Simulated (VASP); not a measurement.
These are PBEsol GGA, VASP's PBE PAW potentials (set 64) (plane waves; VASP) values and carry that method's errors.

A VASP calculation is set up with these files.

### INCAR
```
SYSTEM = HfS
PREC = Accurate; ENCUT = 400; LREAL = .FALSE.
LASPH = .TRUE.; ICHARG = 11
EDIFF = 1E-7; NELM = 100; ALGO = Normal
LMAXMIX = 6
ISMEAR = 0; SIGMA = 0.05
GGA = PS
LWAVE = .FALSE.; LCHARG = .FALSE.; LORBIT = 11
```

POSCAR:
```
HfS
1
    3.3523975287     0.0000000000     0.0000000000
   -1.6761987644     2.9032612323     0.0000000000
    0.0000000000     0.0000000000     3.4070966676
Hf S
1 1
Direct
  0.0000000000   0.0000000000   0.0000000000
  0.6666670000   0.3333330000   0.5000000000
```

KPOINTS:
```
k-points along high-symmetry lines
10
Line-mode
Reciprocal
  0.000000   0.000000   0.000000 ! GAMMA
  0.500000   0.000000   0.000000 ! M

  0.500000   0.000000   0.000000 ! M
  0.333333   0.333333   0.000000 ! K

  0.333333   0.333333   0.000000 ! K
  0.000000   0.000000   0.000000 ! GAMMA

  0.000000   0.000000   0.000000 ! GAMMA
  0.000000   0.000000   0.500000 ! A

  0.000000   0.000000   0.500000 ! A
  0.500000   0.000000   0.500000 ! L

  0.500000   0.000000   0.500000 ! L
  0.333333   0.333333   0.500000 ! H

  0.333333   0.333333   0.500000 ! H
  0.000000   0.000000   0.500000 ! A

  0.500000   0.000000   0.500000 ! L
  0.500000   0.000000   0.000000 ! M

  0.333333   0.333333   0.500000 ! H
  0.333333   0.333333   0.000000 ! K
```

POTCAR, in this order: Hf_pv S (PBE.64 set). Program: vasp_std. Read from the step before: CHGCAR.

The run wrote:

**OSZICAR**
```
       N       E                     dE             d eps       ncg     rms          rms(c)
DAV:   1     0.386523721624E+02    0.38652E+02   -0.73123E+03  2168   0.101E+03
DAV:   2    -0.153427295207E+02   -0.53995E+02   -0.50422E+02  2824   0.210E+02
DAV:   3    -0.174494717884E+02   -0.21067E+01   -0.20697E+01  2768   0.338E+01
DAV:   4    -0.174794071408E+02   -0.29935E-01   -0.29871E-01  2616   0.460E+00
DAV:   5    -0.174801307909E+02   -0.72365E-03   -0.72327E-03  2908   0.559E-01
DAV:   6    -0.174801492605E+02   -0.18470E-04   -0.18469E-04  2688   0.777E-02
DAV:   7    -0.174801497856E+02   -0.52510E-06   -0.52518E-06  2812   0.104E-02
DAV:   8    -0.174801498059E+02   -0.20338E-07   -0.20283E-07  2288   0.174E-03
   1 F= -.17480150E+02 E0= -.17478191E+02  d E =-.391811E-02
```

**OUTCAR**
```
 val. band max:        8.1447960547   @ k =   0.3704   0.2593   0.0000

 cond. band min:       8.1718517134   @ k =   0.0000   0.0000   0.2778



 k-point     1 :       0.0000    0.0000    0.0000
  band No.  band energies     occupation
      1     -23.0840      2.00000
      2     -22.8018      2.00000
      3     -22.8018      2.00000
      4      -8.2837      2.00000
      5       4.1358      2.00000
      6       4.1358      2.00000
      7       4.3449      2.00000
      8       4.9188      2.00000
      9       9.8974      0.00000
     10      10.7974      0.00000
     11      10.7975      0.00000
     12      11.2188      0.00000

 k-point     2 :       0.0556    0.0000    0.0000
  band No.  band energies     occupation
      1     -23.0821      2.00000
      2     -22.8156      2.00000
      3     -22.8048      2.00000
      4      -8.2378      2.00000
      5       3.9159      2.00000
      6       4.1508      2.00000
      7       4.2919      2.00000
      8       5.0067      2.00000
      9      10.1144      0.00000
     10      10.7571      0.00000
     11      10.8693      0.00000
     12      11.0373      0.00000

 k-point     3 :       0.1111    0.0000    0.0000
  band No.  band energies     occupation
      1     -23.0766      2.00000
      2     -22.8549      2.00000
      3     -22.8133      2.00000
      4      -8.1036      2.00000
      5       3.3891      2.00000
      6       4.1461      2.00000
      7       4.1920      2.00000
      8       5.2129      2.00000
      9      10.3179      0.00000
     10      10.6446      0.00000
     11      10.9597      0.00000
     12      11.0634      0.00000

 k-point     4 :       0.1667    0.0000    0.0000
  band No.  band energies     occupation
      1     -23.0681      2.00000
      2     -22.9145      2.00000
      3     -22.8264      2.00000
      4      -7.8910      2.00000
      5       2.7258      2.00000
      6       3.9389      2.00000
      7       4.2497      2.00000
...
```

The density is held fixed in this step, so its total energy and stress have no physical meaning. Unless said otherwise, spin-orbit coupling is left out, though it shifts the bands of the heavy elements here.

The structure comes from a computed database's HfS entry (P-6m2); how it stands against other phases isn't given here. It was relaxed first.
